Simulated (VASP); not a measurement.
# VN (R-3m) in VASP: single point with LDA+U

Aim: the single point of VN with LDA+U.

Program: VASP 6.6.1. These are calculated values, not measurements. Logs are shortened: lines on timing, memory, paths and dates and some standing lists are left out, and cuts for length are marked.

### 1 The cell of the first run

The structure is trigonal, space group R-3m (No. 166). The conventional cell has a = 2.971 Å, b = 2.971 Å, c = 7.439 Å, α = 90.00°, β = 90.00°, γ = 120.00°. V (site symmetry -3m) has 6 N at 2.12 Å within 2.8 Å. N (site symmetry -3m) has 6 V at 2.12 Å within 2.8 Å.

### 2 Single point, LDA+U, collinear spin, ferromagnetic start

Input file INCAR:

```
SYSTEM = VN
PREC     = Accurate       ! precision mode
ENCUT    = 520            ! plane-wave cutoff, eV
EDIFF    = 1E-7           ! SCF threshold, eV
ISMEAR   = -1             ! smearing method
SIGMA    = 0.05           ! smearing width, eV
LREAL    = .FALSE.        ! projectors in reciprocal space
LASPH    = .TRUE.         ! aspherical terms in the spheres
NELM     = 150            ! most SCF steps
ALGO     = Normal         ! electronic algorithm
ISIF     = 2              ! what is computed and relaxed
LWAVE    = .FALSE.        ! write WAVECAR
LCHARG   = .FALSE.        ! write CHGCAR
ISPIN    = 2              ! spin polarisation
MAGMOM   = 1.39 1.39 -0.07 -0.07 ! initial moments
LORBIT   = 11             ! projections on sites
LMAXMIX  = 4              ! l up to which the mixer works
LDAU     = .TRUE.         ! DFT+U
LDAUTYPE = 2            
LDAUL    = 2 -1           ! shell
LDAUU    = 1.92 0         ! U, eV
LDAUJ    = 0 0          
LDAUPRINT= 1            
NBANDS   = 30             ! bands
KPAR     = 4
```

Input file KPOINTS:

```
Automatic mesh
0
G
  13 13 9
  0 0 0
```

Input file POSCAR:

```
VN
1.0
    0.0000000000     -2.1010290100      2.1010290100
    0.0310424110      2.1320714210      2.1320714210
   -4.2331004310     -0.0310424110     -0.0310424110
V N
2 2
Direct
    0.0000000000      0.0000000000      0.0000000000
    0.5000000000      0.5000000000      0.5000000000
    0.0000000000      0.0000000000      0.5000000000
    0.5000000000      0.5000000000      0.0000000000
```

Potentials or basis: VASP PAW LDA potentials, release 64 (V_sv, N).

Launch:

```console
> cat potpaw_LDA.64/V_sv/POTCAR potpaw_LDA.64/N/POTCAR > POTCAR
> mpirun -np 4 vasp_std > vasp.out
```

OUTCAR:

```text
SYSTEM = VN
   PREC = Accurate
   ENCUT = 520
   EDIFF = 1E-7
   ISMEAR = -1
   LREAL = .FALSE.
   LASPH = .TRUE.
   NELM = 150
   ISIF = 2
   ISPIN = 2
   LORBIT = 11

 ion  position               nearest neighbor table
   1  0.000  0.000  0.000-   3 2.12   4 2.12   3 2.12   4 2.12   4 2.12   4 2.12
   2  0.500  0.500  0.500-   3 2.12   4 2.12   4 2.12   3 2.12   3 2.12   3 2.12
   3  0.000  0.000  0.500-   1 2.12   2 2.12   1 2.12   2 2.12   2 2.12   2 2.12
   4  0.500  0.500  0.000-   1 2.12   2 2.12   2 2.12   1 2.12   1 2.12   1 2.12

  LATTYP: Found a simple monoclinic cell.
 ALAT       =     3.0153641106
 B/A-ratio  =     0.9853880367
 C/A-ratio  =     1.4039193648
 COS(beta)  =    -0.0206638771

  Lattice vectors:

 A1 = (   0.0310424110,   2.1320714210,   2.1320714210)
 A2 = (   0.0000000000,   2.1010290100,  -2.1010290100)
 A3 = (  -4.2331004310,  -0.0310424110,  -0.0310424110)

Analysis of symmetry for initial positions (statically):
=====================================================================
 Subroutine PRICEL returns following result:

  LATTYP: Found a trigonal (rhomboedric) cell.
 ALAT       =     3.0153641106
 COS(alpha) =     0.5145052086
[... 12 lines left out ...]
 Subroutine GETGRP returns: Found  4 space group operations
 (whereof  4 operations were pure point group operations)
 out of a pool of  4 trial point group operations.

The static configuration has the point symmetry C_2h.

Analysis of symmetry for dynamics (positions and initial velocities):
=====================================================================
 Subroutine PRICEL returns following result:

  LATTYP: Found a trigonal (rhomboedric) cell.
 ALAT       =     3.0153641106
 COS(alpha) =     0.5145052086
[... 12 lines left out ...]
 Subroutine GETGRP returns: Found  4 space group operations
 (whereof  4 operations were pure point group operations)
 out of a pool of  4 trial point group operations.

The dynamic configuration has the point symmetry C_2h.

Analysis of structural, dynamic, and magnetic symmetry:
=====================================================================
 Subroutine PRICEL returns following result:

  LATTYP: Found a trigonal (rhomboedric) cell.
 ALAT       =     3.0153641106
 COS(alpha) =     0.5145052086
[... 12 lines left out ...]
 Subroutine GETGRP returns: Found  4 space group operations
 (whereof  4 operations were pure point group operations)
 out of a pool of  4 trial point group operations.

The overall configuration has the point symmetry C_2h.

 Subroutine INISYM returns: Found  4 space group operations
 (whereof  4 operations are pure point group operations),
 and found     2 'primitive' translations

----------------------------------------------------------------------------------------

                                     Primitive cell

  volume of cell :      18.9603

  direct lattice vectors                    reciprocal lattice vectors
    -2.132071421 -0.031042411 -2.132071421    -0.236258695  0.239698560 -0.236258695
    -0.031042411 -2.132071421 -2.132071421     0.239698560 -0.236258695 -0.236258695
    -2.132071421 -2.132071421 -0.031042411    -0.236258695 -0.236258695  0.239698560

  length of vectors
     3.015364111  3.015364111  3.015364111     0.411207662  0.411207662  0.411207662

  position of ions in fractional coordinates (direct lattice)
     0.000000000  0.000000000  0.000000000
     0.500000000  0.500000000  0.500000000

  ion indices of the primitive-cell ions
   primitive index   ion index
                 1           1
                 2           3

----------------------------------------------------------------------------------------

 KPOINTS: Automatic mesh

Automatic generation of k-mesh.
 Grid dimensions read from file:
 generate k-points for:   13   13    9

[... 91 lines left out ...]
   J (eV)           for each species LDAUJ =   0.0  0.0
   GGA     = CA    functional components
   LHFCALC =     F    Hartree Fock is set to
   AEXX    =    0.0000 exact exchange contribution
   IVDW    =     0    specifies the selected vdW correction
   LEPSILON=     F    determine dielectric tensor
   LRPA    =     F    only Hartree local field effects (RPA)
 spin polarized calculation
  energy-cutoff  :      520.00
  volume of cell :       37.92
 maximum number of plane-waves:      1036
 NGX is ok and might be reduce to    24
   NGX = 11   NGY = 11   NGZ = 15

atom =   1  type =  1  l = 2

 onsite density matrix

spin component  1

  0.4767 -0.0311 -0.0070 -0.0292 -0.0001
 -0.0311  0.4805  0.0034 -0.0311 -0.0058
 -0.0070  0.0034  0.2991  0.0036 -0.0006
 -0.0292 -0.0311  0.0036  0.4767  0.0060
 -0.0001 -0.0058 -0.0006  0.0060  0.2999

spin component  2

  0.1957  0.0075  0.0008  0.0068  0.0000
  0.0075  0.1924 -0.0005  0.0075  0.0010
  0.0008 -0.0005  0.2266 -0.0004  0.0001
  0.0068  0.0075 -0.0004  0.1957 -0.0007
  0.0000  0.0010  0.0001 -0.0007  0.2265

 occupancies and eigenvectors

  o =  0.1858  v =  0.0000  0.0000  0.0000  0.0000  0.0000  0.3763 -0.8461 -0.0149  0.3763  0.0258      0.0000  0.0000  0.0000  0.0000  0.0000  0.0000  0.0000  0.0000  0.0000  0.0000
  o =  0.1889  v =  0.0000  0.0000  0.0000  0.0000  0.0000 -0.7069 -0.0000  0.0216  0.7069  0.0125      0.0000  0.0000  0.0000  0.0000  0.0000  0.0000  0.0000  0.0000  0.0000  0.0000
  o =  0.2092  v =  0.0000  0.0000  0.0000  0.0000  0.0000  0.5986  0.5321  0.0038  0.5986 -0.0065      0.0000  0.0000  0.0000  0.0000  0.0000  0.0000  0.0000  0.0000  0.0000  0.0000
  o =  0.2265  v =  0.0000  0.0000  0.0000  0.0000  0.0000  0.0067 -0.0293  0.4998  0.0067 -0.8656      0.0000  0.0000  0.0000  0.0000  0.0000  0.0000  0.0000  0.0000  0.0000  0.0000
  o =  0.2267  v =  0.0000  0.0000  0.0000  0.0000  0.0000 -0.0177 -0.0000 -0.8658  0.0177 -0.4998      0.0000  0.0000  0.0000  0.0000  0.0000  0.0000  0.0000  0.0000  0.0000  0.0000
  o =  0.2984  v = -0.0294  0.0000 -0.8653  0.0294 -0.4996  0.0000  0.0000  0.0000  0.0000  0.0000      0.0000  0.0000  0.0000  0.0000  0.0000  0.0000  0.0000  0.0000  0.0000  0.0000
  o =  0.2999  v = -0.0165  0.0317 -0.4996 -0.0165  0.8654  0.0000  0.0000  0.0000  0.0000  0.0000      0.0000  0.0000  0.0000  0.0000  0.0000  0.0000  0.0000  0.0000  0.0000  0.0000
  o =  0.4170  v =  0.5811  0.5697 -0.0006  0.5811  0.0010  0.0000  0.0000  0.0000  0.0000  0.0000      0.0000  0.0000  0.0000  0.0000  0.0000  0.0000  0.0000  0.0000  0.0000  0.0000
  o =  0.5062  v = -0.7065  0.0000  0.0360  0.7065  0.0208  0.0000  0.0000  0.0000  0.0000  0.0000      0.0000  0.0000  0.0000  0.0000  0.0000  0.0000  0.0000  0.0000  0.0000  0.0000
  o =  0.5113  v =  0.4025 -0.8212 -0.0197  0.4025  0.0341  0.0000  0.0000  0.0000  0.0000  0.0000      0.0000  0.0000  0.0000  0.0000  0.0000  0.0000  0.0000  0.0000  0.0000  0.0000

atom =   2  type =  1  l = 2

 onsite density matrix

spin component  1

  0.4767 -0.0311 -0.0070 -0.0292 -0.0001
 -0.0311  0.4805  0.0034 -0.0311 -0.0058
 -0.0070  0.0034  0.2991  0.0036 -0.0006
 -0.0292 -0.0311  0.0036  0.4767  0.0060
 -0.0001 -0.0058 -0.0006  0.0060  0.2999

spin component  2

  0.1957  0.0075  0.0008  0.0068  0.0000
  0.0075  0.1924 -0.0005  0.0075  0.0010
  0.0008 -0.0005  0.2266 -0.0004  0.0001
  0.0068  0.0075 -0.0004  0.1957 -0.0007
  0.0000  0.0010  0.0001 -0.0007  0.2265

 occupancies and eigenvectors

  o =  0.1858  v =  0.0000  0.0000  0.0000  0.0000  0.0000  0.3763 -0.8461 -0.0149  0.3763  0.0258      0.0000  0.0000  0.0000  0.0000  0.0000  0.0000  0.0000  0.0000  0.0000  0.0000
  o =  0.1889  v =  0.0000  0.0000  0.0000  0.0000  0.0000 -0.7069  0.0000  0.0216  0.7069  0.0125      0.0000  0.0000  0.0000  0.0000  0.0000  0.0000  0.0000  0.0000  0.0000  0.0000
  o =  0.2092  v =  0.0000  0.0000  0.0000  0.0000  0.0000  0.5986  0.5321  0.0038  0.5986 -0.0065      0.0000  0.0000  0.0000  0.0000  0.0000  0.0000  0.0000  0.0000  0.0000  0.0000
  o =  0.2265  v =  0.0000  0.0000  0.0000  0.0000  0.0000  0.0067 -0.0293  0.4998  0.0067 -0.8656      0.0000  0.0000  0.0000  0.0000  0.0000  0.0000  0.0000  0.0000  0.0000  0.0000
  o =  0.2267  v =  0.0000  0.0000  0.0000  0.0000  0.0000 -0.0177 -0.0000 -0.8658  0.0177 -0.4998      0.0000  0.0000  0.0000  0.0000  0.0000  0.0000  0.0000  0.0000  0.0000  0.0000
  o =  0.2984  v = -0.0294  0.0000 -0.8653  0.0294 -0.4996  0.0000  0.0000  0.0000  0.0000  0.0000      0.0000  0.0000  0.0000  0.0000  0.0000  0.0000  0.0000  0.0000  0.0000  0.0000
  o =  0.2999  v = -0.0165  0.0317 -0.4996 -0.0165  0.8654  0.0000  0.0000  0.0000  0.0000  0.0000      0.0000  0.0000  0.0000  0.0000  0.0000  0.0000  0.0000  0.0000  0.0000  0.0000
  o =  0.4170  v =  0.5811  0.5697 -0.0006  0.5811  0.0010  0.0000  0.0000  0.0000  0.0000  0.0000      0.0000  0.0000  0.0000  0.0000  0.0000  0.0000  0.0000  0.0000  0.0000  0.0000
  o =  0.5062  v = -0.7065 -0.0000  0.0360  0.7065  0.0208  0.0000  0.0000  0.0000  0.0000  0.0000      0.0000  0.0000  0.0000  0.0000  0.0000  0.0000  0.0000  0.0000  0.0000  0.0000
  o =  0.5113  v =  0.4025 -0.8212 -0.0197  0.4025  0.0341  0.0000  0.0000  0.0000  0.0000  0.0000      0.0000  0.0000  0.0000  0.0000  0.0000  0.0000  0.0000  0.0000  0.0000  0.0000

 number of electron      36.0000002 magnetization       2.0509379

 Free energy of the ion-electron system (eV)
  ---------------------------------------------------
  ext. energy  EPLUGINS =         0.00000000
  ---------------------------------------------------
  free energy    TOTEN  =       -38.38783104 eV

  energy without entropy =      -38.35242606  energy(sigma->0) =      -38.37012855

 E-fermi :  10.5889     XC(G=0): -13.4949

 val. band max:       10.5880716675   @ k =   0.3077   0.2308   0.4444
 cond. band min:      10.5901704074   @ k =   0.0769   0.3077   0.1111
 fundamental gap:      0.0020987399
 Fermi energy:        10.5888790501

 spin component 1

 k-point     1 :       0.0000    0.0000    0.0000
  band No.  band energies     occupation
      1     -54.6113      1.00000
      2     -54.5409      1.00000
      3     -29.0058      1.00000
      4     -28.8281      1.00000
      5     -28.8014      1.00000
      6     -28.7112      1.00000
[... 1577 lines left out ...]
     29      22.2320      0.00000
     30      22.7354      0.00000

 [... further k-points ...]

------------------------ aborting loop because EDIFF is reached ----------------------------------------

  FORCE on cell =-STRESS in cart. coord.  units (eV):
  Direction    XX          YY          ZZ          XY          YZ          ZX
  --------------------------------------------------------------------------------------
  -------------------------------------------------------------------------------------
  Total       -6.4659041     -6.5867200     -6.5867200     -0.2059029     -0.2329751     -0.2059025
  in kB     -273.1894033   -278.2939686   -278.2939686     -8.6995544     -9.8433760     -8.6995385
  external PRESSURE =    -276.5924468 kB  Pullay stress =       0.0000000 kB

 VOLUME and BASIS-vectors are now :
 -----------------------------------------------------------------------------
  energy-cutoff  :      520.00
  volume of cell :       37.92
      direct lattice vectors                 reciprocal lattice vectors
     0.000000000 -2.101029010  2.101029010     0.000000000 -0.237978627  0.237978627
     0.031042411  2.132071421  2.132071421    -0.003439866  0.234538762  0.234538762
    -4.233100431 -0.031042411 -0.031042411    -0.236258695  0.001719933  0.001719933

 POSITION                                       TOTAL-FORCE (eV/Angst)
 -----------------------------------------------------------------------------------
      0.00000      0.00000      0.00000         0.000000      0.000000      0.000000
     -2.10103      0.00000      2.10103         0.000000     -0.000000     -0.000000
     -2.11655     -0.01552     -0.01552        -0.000000     -0.000000     -0.000000
      0.01552      0.01552      2.11655         0.000000     -0.000000      0.000000
 -----------------------------------------------------------------------------------
    total drift:                                0.000000     -0.000000      0.000000

  FREE ENERGIE OF THE ION-ELECTRON SYSTEM (eV)
  ---------------------------------------------------
  free  energy   TOTEN  =       -38.3878310421 eV

  energy  without entropy=      -38.3524260608  energy(sigma->0) =      -38.37012855

 total charge

# of ion       s       p       d       tot
------------------------------------------
    1        2.226   6.242   3.038  11.506
    2        2.226   6.242   3.038  11.506
    3        1.225   2.445   0.000   3.671
    4        1.225   2.445   0.000   3.671
--------------------------------------------------
tot          6.903  17.375   6.075  30.353

 magnetization (x)

# of ion       s       p       d       tot
------------------------------------------
    1        0.004   0.002   0.993   0.999
    2        0.004   0.002   0.993   0.999
    3       -0.003  -0.032   0.000  -0.035
    4       -0.003  -0.032   0.000  -0.035
--------------------------------------------------
tot          0.002  -0.060   1.985   1.928
```

Run time: 11 min. Hardware: 4 MPI ranks of Intel Xeon Platinum 8259CL at 2.50GHz (Skylake/Cascade Lake), shared host; peak memory 0.64 GiB.

What came out:

```
Free energy                                           : -38.3878 eV
Pressure                                              : -27.7 GPa
Net moment                                            : 2.05 μB per cell
Site moments                                          : V +1.00; N -0.04 μB
Valence electrons inside the program's atomic spheres : V 11.51; N 3.67
```

Eigenvalues of the final occupation matrices:
| site | spin | trace | eigenvalues |
| --- | --- | --- | --- |
| site 1 d | 1 | 2.03 | 0.30 0.30 0.42 0.51 0.51 |
| site 1 d | 2 | 1.04 | 0.19 0.19 0.21 0.23 0.23 |
| site 2 d | 1 | 2.03 | 0.30 0.30 0.42 0.51 0.51 |
| site 2 d | 2 | 1.04 | 0.19 0.19 0.21 0.23 0.23 |

Caveat: the cell stands under tension. The state reached can hang on the start; a lower one may exist.
